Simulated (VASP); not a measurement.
All values below come from PBEsol GGA, VASP's PBE PAW potentials (set 64) (plane waves; VASP 6.6.1).

Input for VASP

### KPOINTS
```
kpoints
0
gamma
 9 9 3
```

File POSCAR:
```
NaTlO
1
    3.4667471641     0.0000000000     0.0000000000
   -1.7333735821     3.0022908599     0.0000000000
    0.0000000000     0.0000000000    11.4167909701
Na Tl O
2 2 2
Direct
  0.6666670000   0.3333330000   0.8929314733
  0.3333330000   0.6666670000   0.3929314733
  0.3333330000   0.6666670000   0.1156626641
  0.6666670000   0.3333330000   0.6156626641
  0.0000000000   0.0000000000   0.9914158627
  0.0000000000   0.0000000000   0.4914158627
```

**INCAR**
```
NELM=100
EDIFF=1E-8
ISMEAR=0
SIGMA=0.01
LMAXMIX=4   ! l cut-off of mixed one-centre charges
SYSTEM=NaTlO
IBRION=8
LWAVE=.FALSE.
NSW=1   ! most ionic steps
LASPH=.TRUE.   ! aspherical one-centre terms
LCHARG=.FALSE.
ALGO=Normal
ENCUT=520   ! plane-wave cut-off (eV)
LEPSILON=.TRUE.
LREAL=.FALSE.   ! projection in real space or not
PREC=Accurate
GGA=PS   ! PBEsol
```

POTCAR, in this order: Na_pv Tl_d O (PBE.64 set). Program: vasp_std.

What VASP printed:

### OUTCAR
```
 ion  position               nearest neighbor table
   1  0.667  0.333  0.893-   5 2.30   5 2.30   5 2.30   4 3.17   3 3.24   3 3.24   3 3.24
   2  0.333  0.667  0.393-   6 2.30   6 2.30   6 2.30   3 3.17   4 3.24   4 3.24   4 3.24
   3  0.333  0.667  0.116-   5 2.45   5 2.45   5 2.45   2 3.17   1 3.24   1 3.24   1 3.24
   4  0.667  0.333  0.616-   6 2.45   6 2.45   6 2.45   1 3.17   2 3.24   2 3.24   2 3.24
   5  0.000  0.000  0.991-   1 2.30   1 2.30   1 2.30   3 2.45   3 2.45   3 2.45
   6  0.000  0.000  0.491-   2 2.30   2 2.30   2 2.30   4 2.45   4 2.45   4 2.45
  LATTYP: Found a hexagonal cell.
 ALAT       =     3.4667471641
 C/A-ratio  =     3.2932286174
 Subroutine PRICEL returns:
 Original cell was already a primitive cell.
 Subroutine GETGRP returns: Found 12 space group operations
The static configuration has the point symmetry C_3v.
 The point group associated with its full space group is C_6v.
The dynamic configuration has the point symmetry C_3v.
 Subroutine INISYM returns: Found 12 space group operations
 Subroutine IBZKPT returns following result:
 Found     24 irreducible k-points:

 Following reciprocal coordinates:
            Coordinates               Weight
  0.000000  0.000000  0.000000      1.000000
  0.111111 -0.000000  0.000000      6.000000
  0.222222 -0.000000  0.000000      6.000000
...
```

### OSZICAR
```
...
RMM:  12    -0.165369156049E+00    0.18042E-05    0.36882E-06  4016   0.282E-04    0.108E-05
RMM:  13    -0.165368971455E+00    0.18459E-06    0.53640E-06  4111   0.222E-04    0.376E-06
RMM:  14    -0.165369443707E+00   -0.47225E-06    0.17303E-06  4222   0.194E-04    0.212E-06
RMM:  15    -0.165369314702E+00    0.12900E-06    0.24309E-06  4171   0.180E-04    0.582E-07
RMM:  16    -0.165369639464E+00   -0.32476E-06   -0.52402E-07  3909   0.174E-04    0.396E-07
RMM:  17    -0.165369394541E+00    0.24492E-06    0.16904E-06  3684   0.170E-04    0.170E-07
RMM:  18    -0.165369619275E+00   -0.22473E-06   -0.32358E-07  3414   0.169E-04    0.139E-07
RMM:  19    -0.165369630510E+00   -0.11235E-07   -0.70130E-07  3214   0.168E-04    0.132E-07
RMM:  20    -0.165369592948E+00    0.37562E-07   -0.15597E-07  3075   0.167E-04    0.782E-08
 Linear response progress:
  Degree of freedom:   3/  6
       N       E                     dE             d eps       ncg     rms          rms(c)
RMM:   1    -0.327959186112E+00   -0.32796E+00   -0.20888E-01 12221   0.286E+00
RMM:   2    -0.328780110276E+00   -0.82092E-03   -0.47551E-03 12053   0.423E-01    0.106E-01
RMM:   3    -0.328366784569E+00    0.41333E-03   -0.67123E-04 14070   0.174E-01    0.616E-02
RMM:   4    -0.327928012483E+00    0.43877E-03   -0.18373E-04 13884   0.866E-02    0.608E-03
RMM:   5    -0.327953210815E+00   -0.25198E-04   -0.43847E-05 15191   0.475E-02    0.327E-03
RMM:   6    -0.328004428529E+00   -0.51218E-04   -0.10995E-05 14042   0.156E-02    0.144E-03
RMM:   7    -0.328002319521E+00    0.21090E-05   -0.19815E-06 15179   0.882E-03    0.131E-03
RMM:   8    -0.328011062563E+00   -0.87430E-05   -0.48011E-07 13787   0.168E-03    0.443E-04
RMM:   9    -0.328018012849E+00   -0.69503E-05   -0.11302E-07 14675   0.753E-04    0.560E-05
RMM:  10    -0.328017081138E+00    0.93171E-06   -0.12827E-07 14928   0.286E-04    0.118E-04
RMM:  11    -0.328018424061E+00   -0.13429E-05   -0.14911E-07 16824   0.152E-04    0.141E-05
RMM:  12    -0.328018673219E+00   -0.24916E-06   -0.82194E-08 17703   0.967E-05    0.576E-06
RMM:  13    -0.328018557674E+00    0.11554E-06   -0.68634E-08 17870   0.815E-05    0.506E-06
RMM:  14    -0.328018623620E+00   -0.65946E-07   -0.79434E-08 17973   0.758E-05    0.743E-07
RMM:  15    -0.328018617709E+00    0.59107E-08   -0.42628E-08 17456   0.730E-05    0.247E-07
 Linear response progress:
  Degree of freedom:   4/  6
       N       E                     dE             d eps       ncg     rms          rms(c)
RMM:   1    -0.376882200851E+00   -0.37688E+00   -0.21293E-01  4256   0.299E+00
RMM:   2    -0.375843425828E+00    0.10388E-02   -0.92613E-03  3067   0.615E-01    0.206E-01
RMM:   3    -0.375045990392E+00    0.79744E-03   -0.33135E-03  3373   0.317E-01    0.114E-01
RMM:   4    -0.374304026088E+00    0.74196E-03   -0.18343E-04  3475   0.179E-01    0.286E-02
RMM:   5    -0.374341279526E+00   -0.37253E-04    0.36623E-05  3512   0.919E-02    0.131E-02
RMM:   6    -0.374467509090E+00   -0.12623E-03   -0.12523E-05  3403   0.393E-02    0.641E-03
RMM:   7    -0.374454539432E+00    0.12970E-04   -0.10914E-05  3681   0.190E-02    0.296E-03
RMM:   8    -0.374483005838E+00   -0.28466E-04   -0.92350E-06  3491   0.432E-03    0.866E-04
RMM:   9    -0.374485598868E+00   -0.25930E-05   -0.13411E-06  3658   0.181E-03    0.178E-04
RMM:  10    -0.374484075737E+00    0.15231E-05   -0.77019E-07  3792   0.723E-04    0.115E-04
RMM:  11    -0.374485188834E+00   -0.11131E-05   -0.10450E-06  3565   0.382E-04    0.441E-05
RMM:  12    -0.374485401943E+00   -0.21311E-06   -0.35430E-07  3924   0.254E-04    0.293E-05
RMM:  13    -0.374485057974E+00    0.34397E-06   -0.41524E-07  4062   0.184E-04    0.750E-06
RMM:  14    -0.374485093804E+00   -0.35830E-07   -0.23400E-07  4138   0.151E-04    0.496E-06
RMM:  15    -0.374485051905E+00    0.41899E-07   -0.34161E-07  4207   0.137E-04    0.147E-06
RMM:  16    -0.374485054069E+00   -0.21642E-08   -0.38503E-07  4031   0.130E-04    0.810E-07
RMM:  17    -0.374485072637E+00   -0.18567E-07   -0.45230E-07  3536   0.126E-04    0.384E-07
RMM:  18    -0.374485073587E+00   -0.95017E-09   -0.50673E-07  3455   0.124E-04    0.153E-07
RMM:  19    -0.374485072610E+00    0.97656E-09   -0.49763E-07  3153   0.123E-04    0.940E-08
 Linear response progress:
  Degree of freedom:   5/  6
       N       E                     dE             d eps       ncg     rms          rms(c)
RMM:   1    -0.368481487666E+00   -0.36848E+00    0.32042E-01 17364   0.260E+00
RMM:   2    -0.358285528131E+00    0.10196E-01   -0.11354E-02 11902   0.564E-01    0.131E-01
RMM:   3    -0.359480111294E+00   -0.11946E-02   -0.11386E-03 12862   0.160E-01    0.781E-02
RMM:   4    -0.360824316090E+00   -0.13442E-02   -0.35965E-04 11829   0.103E-01    0.136E-02
RMM:   5    -0.360733253288E+00    0.91063E-04   -0.38071E-05 12866   0.341E-02    0.444E-03
RMM:   6    -0.360693914895E+00    0.39338E-04   -0.19503E-05 13054   0.125E-02    0.126E-03
RMM:   7    -0.360705781551E+00   -0.11867E-04   -0.25737E-07 12724   0.539E-03    0.464E-04
RMM:   8    -0.360705117559E+00    0.66399E-06   -0.53016E-07 13514   0.247E-03    0.162E-04
RMM:   9    -0.360703428014E+00    0.16895E-05   -0.15376E-07 13486   0.115E-03    0.783E-05
RMM:  10    -0.360703943746E+00   -0.51573E-06   -0.71889E-08 14041   0.586E-04    0.136E-05
RMM:  11    -0.360703937775E+00    0.59713E-08   -0.97458E-08 15162   0.272E-04    0.119E-05
 Linear response progress:
  Degree of freedom:   6/  6
       N       E                     dE             d eps       ncg     rms          rms(c)
RMM:   1    -0.392864347123E+00   -0.39286E+00    0.36003E-01  4147   0.261E+00
RMM:   2    -0.382611765833E+00    0.10253E-01   -0.11130E-02  3022   0.542E-01    0.196E-01
RMM:   3    -0.383159792288E+00   -0.54803E-03   -0.13015E-03  3192   0.178E-01    0.112E-01
RMM:   4    -0.383872129482E+00   -0.71234E-03   -0.84201E-04  3429   0.140E-01    0.384E-02
RMM:   5    -0.383985609152E+00   -0.11348E-03   -0.20012E-04  3523   0.485E-02    0.117E-02
RMM:   6    -0.383810977066E+00    0.17463E-03   -0.25394E-05  3027   0.224E-02    0.420E-03
RMM:   7    -0.383784037751E+00    0.26939E-04   -0.13718E-05  3354   0.112E-02    0.207E-03
RMM:   8    -0.383784911560E+00   -0.87381E-06   -0.44072E-05  3303   0.542E-03    0.119E-03
RMM:   9    -0.383779041381E+00    0.58702E-05   -0.50352E-05  3303   0.294E-03    0.578E-04
RMM:  10    -0.383778613812E+00    0.42757E-06   -0.40363E-05  3414   0.168E-03    0.330E-04
RMM:  11    -0.383779362175E+00   -0.74836E-06   -0.38057E-05  3362   0.801E-04    0.117E-04
RMM:  12    -0.383778797329E+00    0.56485E-06   -0.28223E-05  3680   0.488E-04    0.463E-05
RMM:  13    -0.383776914468E+00    0.18829E-05   -0.11647E-05  3782   0.296E-04    0.167E-05
RMM:  14    -0.383776474197E+00    0.44027E-06   -0.73058E-06  4038   0.218E-04    0.512E-06
RMM:  15    -0.383776073470E+00    0.40073E-06   -0.34453E-06  4098   0.177E-04    0.158E-06
RMM:  16    -0.383775917550E+00    0.15592E-06   -0.17841E-06  3983   0.164E-04    0.827E-07
RMM:  17    -0.383775852999E+00    0.64551E-07   -0.12644E-06  3810   0.156E-04    0.396E-07
RMM:  18    -0.383775927053E+00   -0.74054E-07   -0.19423E-06  3287   0.153E-04    0.213E-07
RMM:  19    -0.383775861777E+00    0.65276E-07   -0.13497E-06  3092   0.151E-04    0.141E-07
RMM:  20    -0.383775933535E+00   -0.71758E-07   -0.20384E-06  3004   0.150E-04    0.152E-07
RMM:  21    -0.383775866902E+00    0.66634E-07   -0.14185E-06  2980   0.149E-04    0.107E-07
RMM:  22    -0.383775932617E+00   -0.65716E-07   -0.20071E-06  2950   0.149E-04    0.120E-07
RMM:  23    -0.383775859752E+00    0.72865E-07   -0.13239E-06  2923   0.148E-04    0.900E-08
 Linear response finished
```

### OUTCAR
```
------------------------ aborting loop because EDIFF is reached ----------------------------------------

 HEAD OF MICROSCOPIC STATIC DIELECTRIC TENSOR (INDEPENDENT PARTICLE, excluding Hartree and local field effects)
 ------------------------------------------------------
           7.321216    -0.000000     0.000000
          -0.000000     7.321215     0.000000
           0.000000    -0.000000     6.211662
 ------------------------------------------------------

 MACROSCOPIC STATIC DIELECTRIC TENSOR (including local field effects in DFT)
 ------------------------------------------------------
           6.829802    -0.000000     0.000000
          -0.000000     6.829801    -0.000000
           0.000000     0.000000     4.721718
 ------------------------------------------------------

 PIEZOELECTRIC TENSOR (including local field effects)  for field in x, y, z        (e  Angst)
          XX          YY          ZZ          XY          YZ          ZX
  --------------------------------------------------------------------------------
  x     0.00000     0.00000     0.00000     0.00000    -0.00000     5.52824
  y     0.00000    -0.00000     0.00000     0.00000     5.52824    -0.00000
  z     2.44191     2.44191     2.34569    -0.00000    -0.00000     0.00000

 PIEZOELECTRIC TENSOR (including local field effects)  for field in x, y, z        (C/m^2)
          XX          YY          ZZ          XY          YZ          ZX
  --------------------------------------------------------------------------------
  x     0.00000     0.00000     0.00000     0.00000    -0.00000     0.74538
  y     0.00000    -0.00000     0.00000     0.00000     0.74538    -0.00000
  z     0.32925     0.32925     0.31627    -0.00000    -0.00000     0.00000

 BORN EFFECTIVE CHARGES (including local field effects) (in |e|, cummulative output)
 ---------------------------------------------------------------------------------
 ion    1
    1     0.89317    -0.00000     0.00000
    2    -0.00000     0.89317     0.00000
    3    -0.00000    -0.00000     1.40547
 ion    2
    1     0.89317    -0.00000     0.00000
    2    -0.00000     0.89317    -0.00000
    3     0.00000     0.00000     1.40547
 ion    3
    1     1.85595    -0.00000     0.00000
    2    -0.00000     1.85595     0.00000
    3    -0.00000     0.00000     0.41325
 ion    4
    1     1.85595    -0.00000    -0.00000
    2    -0.00000     1.85595     0.00000
    3     0.00000     0.00000     0.41325
 ion    5
    1    -2.74911     0.00000     0.00000
    2     0.00000    -2.74911     0.00000
    3    -0.00000    -0.00000    -1.81872
 ion    6
    1    -2.74911     0.00000    -0.00000
    2     0.00000    -2.74911     0.00000
    3     0.00000     0.00000    -1.81872

   1 f  =   12.734526 THz    80.013385 2PiTHz  424.778057 cm-1    52.665743 meV
             X         Y         Z           dx          dy          dz
      1.733375  1.000763 10.194412    -0.000000   -0.000000    0.214762
     -0.000002  2.001528  4.486016    -0.000000   -0.000000   -0.214762
     -0.000002  2.001528  1.320496    -0.000000   -0.000000    0.122321
      1.733375  1.000763  7.028892    -0.000000   -0.000000   -0.122321
      0.000000  0.000000 11.318788     0.000000   -0.000000   -0.662506
      0.000000  0.000000  5.610392     0.000000    0.000000    0.662506

   2 f  =   10.628746 THz    66.782379 2PiTHz  354.536797 cm-1    43.956941 meV
             X         Y         Z           dx          dy          dz
      1.733375  1.000763 10.194412    -0.000000   -0.000000    0.089385
     -0.000002  2.001528  4.486016    -0.000000   -0.000000    0.089385
     -0.000002  2.001528  1.320496    -0.000000   -0.000000    0.161111
      1.733375  1.000763  7.028892    -0.000000   -0.000000    0.161111
      0.000000  0.000000 11.318788     0.000000   -0.000000   -0.682681
      0.000000  0.000000  5.610392     0.000000    0.000000   -0.682681

   3 f  =    8.546403 THz    53.698631 2PiTHz  285.077304 cm-1    35.345065 meV
             X         Y         Z           dx          dy          dz
      1.733375  1.000763 10.194412     0.371604   -0.000037    0.000000
     -0.000002  2.001528  4.486016     0.371604   -0.000037    0.000000
     -0.000002  2.001528  1.320496     0.042605   -0.000004   -0.000000
      1.733375  1.000763  7.028892     0.042605   -0.000004   -0.000000
      0.000000  0.000000 11.318788    -0.600080    0.000059   -0.000000
      0.000000  0.000000  5.610392    -0.600080    0.000059   -0.000000

   4 f  =    8.546402 THz    53.698627 2PiTHz  285.077280 cm-1    35.345062 meV
             X         Y         Z           dx          dy          dz
      1.733375  1.000763 10.194412     0.000037    0.371604   -0.000000
     -0.000002  2.001528  4.486016     0.000037    0.371604   -0.000000
     -0.000002  2.001528  1.320496     0.000004    0.042605    0.000000
      1.733375  1.000763  7.028892     0.000004    0.042605    0.000000
      0.000000  0.000000 11.318788    -0.000059   -0.600080   -0.000000
      0.000000  0.000000  5.610392    -0.000059   -0.600080    0.000000

   5 f  =    8.504345 THz    53.434375 2PiTHz  283.674412 cm-1    35.171129 meV
             X         Y         Z           dx          dy          dz
      1.733375  1.000763 10.194412    -0.367627    0.000036   -0.000000
     -0.000002  2.001528  4.486016     0.367627   -0.000036   -0.000000
     -0.000002  2.001528  1.320496    -0.039783    0.000004    0.000000
      1.733375  1.000763  7.028892     0.039783   -0.000004   -0.000000
      0.000000  0.000000 11.318788     0.602717   -0.000060   -0.000000
      0.000000  0.000000  5.610392    -0.602717    0.000060   -0.000000

   6 f  =    8.504344 THz    53.434371 2PiTHz  283.674389 cm-1    35.171126 meV
             X         Y         Z           dx          dy          dz
      1.733375  1.000763 10.194412    -0.000036   -0.367627   -0.000000
     -0.000002  2.001528  4.486016     0.000036    0.367627   -0.000000
     -0.000002  2.001528  1.320496    -0.000004   -0.039783   -0.000000
      1.733375  1.000763  7.028892     0.000004    0.039783    0.000000
      0.000000  0.000000 11.318788     0.000060    0.602717   -0.000000
      0.000000  0.000000  5.610392    -0.000060   -0.602717   -0.000000
...
```
(Selected blocks of OUTCAR.)

**OUTCAR**
```
 val. band max:        2.5279847393   @ k =   0.3333   0.3333   0.3333

 cond. band min:       3.4062627814   @ k =   0.0000   0.0000   0.0000


 Fermi energy:         2.5960140386

 k-point     1 :       0.0000    0.0000    0.0000
  band No.  band energies     occupation
      1     -19.6797      2.00000
      2     -19.6778      2.00000
      3     -19.5835      2.00000
      4     -19.5835      2.00000
      5     -19.5835      2.00000
      6     -19.5835      2.00000
      7     -13.6582      2.00000
      8     -13.6494      2.00000
      9      -7.5392      2.00000
     10      -7.5302      2.00000
     11      -7.4248      2.00000
     12      -7.4248      2.00000
     13      -7.4245      2.00000
     14      -7.4245      2.00000
     15      -7.1267      2.00000
     16      -7.1267      2.00000
     17      -7.1263      2.00000
     18      -7.1263      2.00000
     19      -3.5992      2.00000
     20      -3.4279      2.00000
     21       0.8555      2.00000
     22       1.7332      2.00000
     23       1.7332      2.00000
     24       1.7345      2.00000
     25       1.7345      2.00000
     26       1.8468      2.00000
     27       3.4063      0.00000
     28       5.3726      0.00000
     29       7.4688      0.00000
     30      10.0250      0.00000
     31      12.9794      0.00000

 k-point     2 :       0.1111   -0.0000    0.0000
  band No.  band energies     occupation
      1     -19.6772      2.00000
      2     -19.6755      2.00000
      3     -19.5939      2.00000
      4     -19.5939      2.00000
      5     -19.5855      2.00000
      6     -19.5854      2.00000
      7     -13.6238      2.00000
      8     -13.6160      2.00000
      9      -7.5035      2.00000
     10      -7.4956      2.00000
     11      -7.4225      2.00000
     12      -7.4203      2.00000
     13      -7.3728      2.00000
     14      -7.3725      2.00000
     15      -7.1444      2.00000
     16      -7.1433      2.00000
     17      -7.1367      2.00000
...
```

The dielectric response may not be converged in the k-mesh; for small gaps it tends to come out too large. Unless said otherwise, spin-orbit coupling is left out, though it shifts the bands of the heavy elements here.

The structure comes from a computed database's NaTlO entry (P6_3mc); how it stands against other phases isn't given here. It was relaxed first, with its symmetry kept. Among the zone-centre modes not printed above, a degenerate pair that slides the layers against each other comes out imaginary (about 14i cm-1), so the structure may be a saddle point rather than a minimum.
